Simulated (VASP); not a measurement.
Calculation: revPBE GGA, VASP's PBE PAW potentials (set 64) (plane waves; VASP 6.6.1).

A VASP calculation is set up with these files.

**INCAR**
```
SYSTEM = SiS2
PREC = Accurate
ENCUT = 300
EDIFF = 1E-6
NELM = 100
ALGO = Normal
LREAL = Auto
LASPH = .TRUE.
ISMEAR = 0
SIGMA = 0.01
GGA = RE
LWAVE = .FALSE.
LCHARG = .FALSE.
ISIF = 2
```

File KPOINTS:
```
Automatic mesh
0
Gamma
3 7 7
0 0 0
```

**POSCAR**
```
SiS2
1
   -8.6602920000    14.7932220000     8.3580210000
    2.8867640000    -4.9310740000     2.7860070000
    2.8867640000     4.9310740000    -2.7860070000
Si S
6 12
Direct
  0.2500000000   0.7500000000   0.0000000000
  0.5833330000   0.7500000000   0.0000000000
  0.9166670000   0.7500000000   0.0000000000
  0.0833330000   0.2500000000   0.0000000000
  0.4166670000   0.2500000000   0.0000000000
  0.7500000000   0.2500000000   0.0000000000
  0.2949170000   0.7985600000   0.6833100000
  0.6282500000   0.7985600000   0.6833100000
  0.9615830000   0.7985600000   0.6833100000
  0.0384170000   0.2014400000   0.3166900000
  0.3717500000   0.2014400000   0.3166900000
  0.7050830000   0.2014400000   0.3166900000
  0.2050830000   0.2985600000   0.9138100000
  0.5384170000   0.2985600000   0.9138100000
  0.8717500000   0.2985600000   0.9138100000
  0.1282500000   0.7014400000   0.0861900000
  0.4615830000   0.7014400000   0.0861900000
  0.7949170000   0.7014400000   0.0861900000
```

POTCAR, in this order: Si S (PBE.64 set). Program: vasp_std.

Output of the run:

**OSZICAR**
```
       N       E                     dE             d eps       ncg     rms          rms(c)
DAV:   1     0.438715277056E+03    0.43872E+03   -0.29148E+04  8584   0.891E+02
DAV:   2    -0.521717439661E+02   -0.49089E+03   -0.47695E+03 11394   0.206E+02
DAV:   3    -0.917682909649E+02   -0.39597E+02   -0.39330E+02 10096   0.663E+01
DAV:   4    -0.929807463197E+02   -0.12125E+01   -0.12094E+01 11712   0.127E+01
DAV:   5    -0.930057957410E+02   -0.25049E-01   -0.25030E-01 10204   0.185E+00    0.333E+01
DAV:   6    -0.904710502222E+02    0.25347E+01   -0.44731E+00 10064   0.608E+00    0.201E+01
DAV:   7    -0.902176728204E+02    0.25338E+00   -0.42988E+00 10066   0.609E+00    0.407E+00
DAV:   8    -0.901793527478E+02    0.38320E-01   -0.57391E-01 10020   0.251E+00    0.191E+00
DAV:   9    -0.901815386420E+02   -0.21859E-02   -0.19171E-02 10192   0.502E-01    0.907E-01
DAV:  10    -0.901806560211E+02    0.88262E-03   -0.15526E-02 10102   0.392E-01    0.395E-01
DAV:  11    -0.901815715937E+02   -0.91557E-03   -0.25410E-03 10064   0.196E-01    0.308E-01
DAV:  12    -0.901815367247E+02    0.34869E-04   -0.10033E-04 10240   0.338E-02    0.147E-01
DAV:  13    -0.901816417971E+02   -0.10507E-03   -0.18822E-04 10056   0.509E-02    0.693E-02
DAV:  14    -0.901816489847E+02   -0.71875E-05   -0.12803E-05 10312   0.129E-02    0.291E-02
DAV:  15    -0.901816502726E+02   -0.12880E-05   -0.51648E-06  9016   0.831E-03    0.616E-03
DAV:  16    -0.901816502518E+02    0.20806E-07   -0.34874E-07  6512   0.245E-03
   1 F= -.90181650E+02 E0= -.90181650E+02  d E =-.121569E-43
```

OUTCAR:
```
------------------------ aborting loop because EDIFF is reached ----------------------------------------
  FORCE on cell =-STRESS in cart. coord.  units (eV):
  Direction    XX          YY          ZZ          XY          YZ          ZX
  --------------------------------------------------------------------------------------
  Total        5.1816530      5.6449610      4.5462686     -0.0000000      0.0001678     -0.0000000
  in kB       17.4446659     19.0044487     15.3055669     -0.0000000      0.0005650     -0.0000000
  external PRESSURE =      17.2515605 kB  Pullay stress =       0.0000000 kB
  volume of cell :      475.90
      direct lattice vectors                 reciprocal lattice vectors
    -8.660292000 14.793222000  8.358021000     0.000000000  0.033799263  0.059822774
     2.886764000 -4.931074000  2.786007000     0.173204322  0.000000000  0.179468322
     2.886764000  4.931074000 -2.786007000     0.173204322  0.101397789  0.000000000
 POSITION                                       TOTAL-FORCE (eV/Angst)
 -----------------------------------------------------------------------------------
      0.00000      0.00000      4.17901        -0.000016     -0.000000     -0.000000
     -2.88676      4.93107      6.96501        -0.000016     -0.000000     -0.000000
     -5.77353      9.86215      9.75103        -0.000016     -0.000000     -0.000000
      0.00000     -0.00000      1.39300         0.000016     -0.000000     -0.000000
     -2.88677      4.93108      4.17901         0.000016     -0.000000     -0.000000
     -5.77353      9.86215      6.96502         0.000016     -0.000000     -0.000000
      1.72374      3.79447      2.78601        -0.104176     -0.087759      0.000069
     -1.16302      8.72554      5.57201        -0.104176     -0.087759      0.000069
     -4.04978     13.65660      8.35802        -0.104176     -0.087759      0.000069
      1.16302      1.13662      0.00000         0.104176      0.087759     -0.000069
     -1.72374      6.06769      2.78601         0.104176      0.087759     -0.000069
     -4.61051     10.99876      5.57201         0.104176      0.087759     -0.000069
      1.72375      6.06768     -0.00000        -0.104176      0.087759     -0.000069
     -1.16302     10.99877      2.78601        -0.104176      0.087759     -0.000069
     -4.04978     15.92983      5.57201        -0.104176      0.087759     -0.000069
      1.16302     -1.13661      2.78601         0.104176     -0.087759      0.000069
     -1.72374      3.79446      5.57201         0.104176     -0.087759      0.000069
     -4.61051      8.72554      8.35802         0.104176     -0.087759      0.000069
 -----------------------------------------------------------------------------------
    total drift:                                0.019061      0.036741      0.018077
  FREE ENERGIE OF THE ION-ELECTRON SYSTEM (eV)
  ---------------------------------------------------
  free  energy   TOTEN  =       -90.1816502518 eV

  energy  without entropy=      -90.1816502518  energy(sigma->0) =      -90.18165025
```
(Selected blocks of OUTCAR.)

The structure comes from a computed database's SiS2 entry; how it stands against other phases isn't given here. The cell was not relaxed at this level. The run is one of a series of settings (LREAL = Auto, KPOINTS 3×7×7 Γ-centred mesh against the base run), some of them coarse on purpose.
